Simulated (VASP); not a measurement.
ZnTe (zinc blende): the cohesive energy from VASP (plane waves, PAW) at several levels of theory. Atoms are spin-polarised in a large box without symmetry, with the spin fixed by Hund's rule, and may not be in the lowest state of each functional; no zero-point energy is added. Spin-orbit coupling is left out, which shifts such energies by up to tenths of an eV for the heavy elements here.

```
level   cohesive energy (eV/atom)
------  -------------------------
LDA                          3.00
PBE                          2.23
PBEsol                       2.60
RPBE                         1.87
r2SCAN                       2.43
```

The cell of the LDA run:

```
ZnTe
1.0
    0.00000     3.00160     3.00160
    3.00160     0.00000     3.00160
    3.00160     3.00160     0.00000
Zn Te
1 1
Direct
  0.00000   0.00000   0.00000
  0.25000   0.25000   0.25000
```

Only levels that ran to the end are used. Left out are those held back, those with too coarse a band path, GW runs whose mesh misses a band edge, hybrids' fits of cells that aren't cubic and levels without matching references; a question may draw on a part of the rest.
